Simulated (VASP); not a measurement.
# Cu4Sn3 in VASP: single point with PBE

Aim: the single point of Cu4Sn3 with PBE.

Program: VASP 6.6.1. These are calculated values, not measurements. Logs are shortened: lines on timing, memory, paths and dates and some standing lists are left out, and cuts for length are marked.

### 1 The cell of the first run

The typed cell holds 14 atoms: a = 5.275 Å, b = 7.428 Å, c = 7.445 Å, α = 119.94°, β = 90.00°, γ = 90.01°.

### 2 Single point, PBE

The input, INCAR:

```
PREC = Accurate ; ENCUT = 520
EDIFF = 1E-6 ; ISMEAR = 0
SIGMA = 0.2 ; LREAL = False
LASPH = True ; NELM = 100
ALGO = Fast ; ISIF = 2
LWAVE = False ; LCHARG = False
GGA = PE ; NBANDS = 99
```

The input, KPOINTS:

```
regular mesh
0
Gamma
  4 4 4
```

The input, POSCAR:

```
Cu4Sn3
1.0
    0.0000427939     -0.0004214602     -5.2746536128
   -0.0007461817      7.4282361610      0.0005044838
    6.4517970045     -3.7147787766      0.0006901252
Cu Sn
8 6
Direct
    0.5000200735      0.0000009147      0.9999718371
    1.0000133700      0.9999756205      0.9999634464
    0.9999508881      0.3468657544      0.6938999868
    0.4999305257      0.3468808617      0.6938267392
    0.7500382580      0.3152890813      1.0001579384
    0.2500144123      0.6847466267      0.9999115611
    0.5000334470      0.6531253871      0.3061437986
    1.0000274778      0.6530944207      0.3061124335
    0.7501146633      0.3344527498      0.3683600694
    0.7500253425      0.9661856995      0.6317335088
    0.7499845237      0.6891984995      0.9999796513
    0.2499183504      0.6655845176      0.6316979328
    0.2498747721      0.0338168928      0.3682608249
    0.2500538956      0.3107829735      0.9999802716
```

Potentials or basis: VASP PAW PBE potentials, release 64 (Cu, Sn_d).

Started as:

```bash
$ cat potpaw_PBE.64/Cu/POTCAR potpaw_PBE.64/Sn_d/POTCAR > POTCAR
$ mpirun -np 1 vasp_std > vasp.out
```

OUTCAR:

```text
PREC = Accurate
   ENCUT = 520
   EDIFF = 1E-6
   ISMEAR = 0
   LREAL = False
   LASPH = True
   NELM = 100
   ISIF = 2
   GGA = PE

 ion  position               nearest neighbor table
   1  0.500  0.000  1.000-   2 2.64   2 2.64  14 2.66  11 2.66   5 2.69   6 2.69  12 2.94  10 2.94
                             9 2.94  13 2.94
   2  0.000  1.000  1.000-   1 2.64   1 2.64  11 2.66  14 2.66   6 2.69   5 2.69  12 2.94  10 2.94
                            13 2.94   9 2.94
   3  1.000  0.347  0.694-   4 2.64   4 2.64   9 2.72  13 2.72   6 2.74   5 2.74  14 2.76  11 2.76
                            10 2.94  12 2.94
   4  0.500  0.347  0.694-   3 2.64   3 2.64  13 2.72   9 2.72   6 2.74   5 2.74  14 2.76  11 2.76
                            10 2.94  12 2.94
   5  0.750  0.315  0.000-  14 2.64  14 2.64   9 2.67  10 2.67   1 2.69   2 2.69   8 2.74   7 2.74
                             3 2.74   4 2.74  11 2.78
   6  0.250  0.685  1.000-  11 2.64  11 2.64  12 2.67  13 2.67   1 2.69   2 2.69   3 2.74   4 2.74
                             8 2.74   7 2.74  14 2.78
   7  0.500  0.653  0.306-   8 2.64   8 2.64  10 2.72  12 2.72   5 2.74   6 2.74  14 2.76  11 2.76
                            13 2.94   9 2.94
   8  0.000  0.653  0.306-   7 2.64   7 2.64  12 2.72  10 2.72   5 2.74   6 2.74  11 2.76  14 2.76
                            13 2.94   9 2.94
   9  0.750  0.334  0.368-   5 2.67   3 2.72   4 2.72   1 2.94   2 2.94   8 2.94   7 2.94  13 3.45
                            13 3.46  12 3.47  12 3.47  14 3.75  14 3.75
  10  0.750  0.966  0.632-   5 2.67   7 2.72   8 2.72   2 2.94   1 2.94   3 2.94   4 2.94  12 3.46
                            12 3.46  13 3.47  13 3.47  14 3.74  14 3.74
  11  0.750  0.689  1.000-   6 2.64   6 2.64   2 2.66   1 2.66   4 2.76   3 2.76   7 2.76   8 2.76
                             5 2.78  13 3.74  12 3.74  12 3.74  13 3.75
  12  0.250  0.666  0.632-   6 2.67   8 2.72   7 2.72   2 2.94   1 2.94   4 2.94   3 2.94  10 3.46
                            10 3.46   9 3.47   9 3.47  11 3.74  11 3.74
  13  0.250  0.034  0.368-   6 2.67   4 2.72   3 2.72   2 2.94   1 2.94   8 2.94   7 2.94   9 3.45
                             9 3.46  10 3.47  10 3.47  11 3.74  11 3.75
  14  0.250  0.311  1.000-   5 2.64   5 2.64   2 2.66   1 2.66   7 2.76   3 2.76   4 2.76   8 2.76
                             6 2.78  10 3.74  10 3.74   9 3.75   9 3.75

  LATTYP: Found a triclinic cell.
 ALAT       =     5.2746536298
 B/A-ratio  =     1.7297361053
 C/A-ratio  =     1.7297430178
 COS(alpha) =     0.0000187896
 COS(beta)  =     0.5780831884
 COS(gamma) =     0.5782805878

  Lattice vectors:

 A1 = (  -0.0000427939,   0.0004214602,   5.2746536128)
 A2 = (   6.4510080289,   3.7138788446,   5.2758482218)
 A3 = (  -6.4518397984,   3.7152002368,   5.2739634876)

Analysis of symmetry for initial positions (statically):
=====================================================================
 Subroutine PRICEL returns:
 Original cell was already a primitive cell.

 Routine SETGRP: Setting up the symmetry group for a
 triclinic supercell.

 Subroutine GETGRP returns: Found  1 space group operations
 (whereof  1 operations were pure point group operations)
 out of a pool of  2 trial point group operations.

The static configuration has the point symmetry C_1 .

Analysis of symmetry for dynamics (positions and initial velocities):
=====================================================================
 Subroutine PRICEL returns:
 Original cell was already a primitive cell.

 Routine SETGRP: Setting up the symmetry group for a
 triclinic supercell.

 Subroutine GETGRP returns: Found  1 space group operations
 (whereof  1 operations were pure point group operations)
 out of a pool of  2 trial point group operations.

The dynamic configuration has the point symmetry C_1 .

 Subroutine INISYM returns: Found  1 space group operations
 (whereof  1 operations are pure point group operations),
 and found     1 'primitive' translations

----------------------------------------------------------------------------------------

                                     Primitive cell

  volume of cell :     252.7756

  direct lattice vectors                    reciprocal lattice vectors
     0.000042794 -0.000421460 -5.274653613     0.000027694  0.000012878 -0.189585910
    -0.000746182  7.428236161  0.000504484     0.077516059  0.134629248 -0.000010128
[... 46 lines left out ...]
 Generating k-lattice:

  Cartesian coordinates                     Fractional coordinates (reciprocal lattice)
     0.000006924  0.000003220 -0.047396477     0.250000000 -0.000000000  0.000000000
     0.019379015  0.033657312 -0.000002532     0.000000000  0.250000000  0.000000000
     0.038751136  0.000003893  0.000000314    -0.000000000  0.000000000  0.250000000

  Length of vectors
     0.047396478  0.038837622  0.038751136

  Shift w.r.t. Gamma in fractional coordinates (k-lattice)
     0.000000000  0.000000000  0.000000000

 Subroutine IBZKPT returns following result:
 ===========================================

 Found     36 irreducible k-points:

 Following reciprocal coordinates:
            Coordinates               Weight
  0.000000  0.000000  0.000000      1.000000
  0.250000  0.000000 -0.000000      2.000000
  0.500000  0.000000 -0.000000      1.000000
  0.000000  0.250000  0.000000      2.000000
  0.250000  0.250000 -0.000000      2.000000
  0.500000  0.250000  0.000000      2.000000
[... 16 lines left out ...]
 -0.000000 -0.250000  0.250000      2.000000
  0.250000 -0.250000  0.250000      2.000000
 [... further k-points ...]
   k-points           NKPTS =     36   k-points in BZ     NKDIM =     36   number of bands    NBANDS=     99
   number of dos      NEDOS =    301   number of ions     NIONS =     14
   total plane-waves  NPLWV = 125440
   dimension x,y,z NGX =    40 NGY =   56 NGZ =   56
   dimension x,y,z NGXF=    80 NGYF=  112 NGZF=  112
   ions per type =               8   6
   NGX,Y,Z   is equivalent  to a cutoff of  12.61, 12.53, 12.51 a.u.
   NGXF,Y,Z  is equivalent  to a cutoff of  25.21, 25.07, 25.01 a.u.
 SYSTEM =  unknown system
   PREC   = accura    normal or accurate (medium, high low for compatibility)
   ISTART =      0    job   : 0-new  1-cont  2-samecut
   ICHARG =      2    charge: 1-file 2-atom 10-const
   ISPIN  =      1    spin polarized calculation?
   LNONCOLLINEAR =      F non collinear calculations
   LSORBIT =      F    spin-orbit coupling
   LASPH  =      T    aspherical Exc in radial PAW
   ENCUT  =  520.0 eV  38.22 Ry    6.18 a.u.   9.81 13.81 13.84*2*pi/ulx,y,z
   NELM   =    100;   NELMIN=  2; NELMDL= -5     # of ELM steps
   EDIFF  = 0.1E-05   stopping-criterion for ELM
   LREAL  =      F    real-space projection
[... 7 lines left out ...]
   TEBEG  =    0.0;   TEEND  =   0.0 temperature during run
   PSTRESS=    0.0 pullay stress
   NELECT =     172.0000    total number of electrons
   NUPDOWN=      -1.0000    fix difference up-down
   EMIN   =  10.00;   EMAX   =-10.00  energy-range for DOS
   EFERMI =   0.00;   METHOD = LEGACY
   ISMEAR =     0;   SIGMA  =   0.20  broadening in eV -4-tet -1-fermi 0-gaus
   EFERMI_NEDOS =   21; number of points for ismear=-14 and -15
   IALGO  =     68    algorithm
   IMIX   =      4    mixing-type and parameters
     AMIX     =   0.40;   BMIX     =  1.00
     AMIX_MAG =   1.60;   BMIX_MAG =  1.00
  volume/ion in A,a.u.               =      18.06       121.84
  Fermi-wavevector in a.u.,A,eV,Ry     =   1.439923  2.721060 28.210020  2.073378
  Thomas-Fermi vector in A             =   2.558724
   LORBIT       =      0    0 simple, 1 ext, 2 COOP (PROOUT), +10 PAW based schemes
   GGA     = PE    functional components
   LHFCALC =     F    Hartree Fock is set to
   AEXX    =    0.0000 exact exchange contribution
   IVDW    =     0    specifies the selected vdW correction
   LEPSILON=     F    determine dielectric tensor
   LRPA    =     F    only Hartree local field effects (RPA)
 non-spin polarized calculation
 RMM-DIIS sequential band-by-band and
 Gauss-broadening in eV      SIGMA  =   0.20
  energy-cutoff  :      520.00
  volume of cell :      252.78
 maximum number of plane-waves:      6824
   NGX = 19   NGY = 27   NGZ = 27

 number of electron     172.0000072 magnetization

 Free energy of the ion-electron system (eV)
  ---------------------------------------------------
  ext. energy  EPLUGINS =         0.00000000
  ---------------------------------------------------
  free energy    TOTEN  =       -52.66236863 eV

  energy without entropy =      -52.55341456  energy(sigma->0) =      -52.60789160

 E-fermi :   8.1797     XC(G=0): -11.3049

 val. band max:        8.1768751539   @ k =   0.2500   0.5000  -0.0000
 cond. band min:       8.1861816291   @ k =   0.2500   0.5000   0.5000
 fundamental gap:      0.0093064752
 Fermi energy:         8.1797164945

 k-point     1 :       0.0000    0.0000    0.0000
  band No.  band energies     occupation
      1     -13.3167      2.00000
      2     -13.3143      2.00000
      3     -13.3139      2.00000
      4     -13.3124      2.00000
      5     -13.2956      2.00000
      6     -13.2929      2.00000
[... 2413 lines left out ...]
     97      12.3593      0.00000
     98      12.5481      0.00000

 [... further k-points ...]

 [bands above 98 left out]

------------------------ aborting loop because EDIFF is reached ----------------------------------------

  FORCE on cell =-STRESS in cart. coord.  units (eV):
  Direction    XX          YY          ZZ          XY          YZ          ZX
  --------------------------------------------------------------------------------------
  -------------------------------------------------------------------------------------
  Total        0.1033923      0.0989732      0.1414094      0.0040204     -0.0041399     -0.0061364
  in kB        0.6553352      0.6273254      0.8963004      0.0254825     -0.0262403     -0.0388944
  external PRESSURE =       0.7263204 kB  Pullay stress =       0.0000000 kB

 VOLUME and BASIS-vectors are now :
 -----------------------------------------------------------------------------
  energy-cutoff  :      520.00
  volume of cell :      252.78
      direct lattice vectors                 reciprocal lattice vectors
     0.000042794 -0.000421460 -5.274653613     0.000027694  0.000012878 -0.189585910
    -0.000746182  7.428236161  0.000504484     0.077516059  0.134629248 -0.000010128
     6.451797005 -3.714778777  0.000690125     0.155004542  0.000015570  0.000001256

 POSITION                                       TOTAL-FORCE (eV/Angst)
 -----------------------------------------------------------------------------------
      6.45164     -3.71488     -2.63674         0.000468     -0.000454     -0.000061
      6.45082      3.71341      0.00112         0.000359      0.000370     -0.000006
      4.47669     -0.00151     -5.27374        -0.003863      0.000403     -0.000150
      4.47619     -0.00091     -2.63631        -0.004161      0.000359     -0.000746
      0.00082      2.34114     -3.95603        -0.001222      0.005433     -0.000070
      6.45073      1.37190     -1.31770         0.000371     -0.005804      0.000604
      1.97471      3.71410     -2.63696         0.004523     -0.000614      0.000574
      1.97449      3.71420      0.00040         0.004332     -0.000022      0.000061
      2.37637      1.11570     -3.95617         0.002076     -0.000731      0.001758
      4.07513      4.82999     -3.95520        -0.002041     -0.000745      0.000120
      6.45118      1.40451     -3.95487         0.000256     -0.001051     -0.000200
      4.07510      2.59740     -1.31746        -0.003753      0.000851     -0.001303
      2.37593     -1.11691     -1.31773         0.002316      0.001108     -0.001161
      6.45145     -1.40624     -1.31810         0.000338      0.000895      0.000581
 -----------------------------------------------------------------------------------
    total drift:                               -0.000020     -0.000015      0.000017

  FREE ENERGIE OF THE ION-ELECTRON SYSTEM (eV)
  ---------------------------------------------------
  free  energy   TOTEN  =       -52.6623686320 eV

  energy  without entropy=      -52.5534145620  energy(sigma->0) =      -52.60789160
```

Wall time 35 min (1 thread of Oxide Virtual Turin-like, shared host); peak memory 0.73 GiB.

What came out:

- Free energy: -52.6624 eV
- Pressure: 0.1 GPa
- Largest force: 0.006 eV/Å
- Band gap on the k mesh: zero (bands 86 and 87 overlap by 1.66 eV)

Forces on the atoms (eV/Å):
```
Cu   0.000  0.000  0.000
Cu   0.000  0.000  0.000
Cu  -0.004  0.000  0.000
Cu  -0.004  0.000 -0.001
Cu  -0.001  0.005  0.000
Cu   0.000 -0.006  0.001
Cu   0.005 -0.001  0.001
Cu   0.004  0.000  0.000
Sn   0.002 -0.001  0.002
Sn  -0.002 -0.001  0.000
Sn   0.000 -0.001  0.000
Sn  -0.004  0.001 -0.001
Sn   0.002  0.001 -0.001
Sn   0.000  0.001  0.001
```

Caveat: spin-orbit coupling is left out, which moves the levels of the heavy elements.
